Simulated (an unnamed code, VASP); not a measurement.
# PbC2 in VASP and in the unnamed code

```
CELL_PARAMETERS angstrom
-1.99949 1.99949 3.30767
1.99949 -1.99949 3.30767
1.99949 1.99949 -3.30767
ATOMIC_POSITIONS crystal
Pb 0.00000 0.00000 0.00000
C 0.59520 0.59520 0.00000
C 0.40480 0.40480 0.00000
```

The cell comes from a database or a generator and needn't be the stable form of this composition.

Alike in both runs: functional LDA; k mesh 10 × 10 × 10; occupations gaussian, width 0.02 eV; no spin polarisation.

The unnamed code relaxed the structure, and its values are those at the end. VASP's run is a single point on that final structure, the one shown.

|  | VASP | unnamed code |
| --- | --- | --- |
| version | VASP 6.6.1 | unnamed code |
| potentials or method | VASP PAW LDA potentials, release 64 (Pb_d, C) | scalar-relativistic, plane waves, PAW |
| plane-wave cutoff (eV) | 520 | 420 |
| valence electrons in the cell | 22 | 22 |

VASP gave:

```
gap on the k mesh at the Fermi level (eV) : 1.58
least direct gap on the mesh (eV)         : 2.23
pressure (GPa)                            : 0.2
rms of the force components (eV/Å)        : 0.040
```

Question: What did the unnamed code give for the same quantities?

Answer: gap on the k mesh at the Fermi level (eV): 1.61; least direct gap on the mesh (eV): 2.26; pressure (GPa): 0.0; rms of the force components (eV/Å): 0.002.

Caveats: the standard files for N, O and F lose accuracy on very short bonds; spin-orbit coupling is left out, which as a rule narrows the gap of such compounds by several tenths of an eV. A k mesh can miss the band edges. As with any semilocal functional, this LDA gap is likely too small.
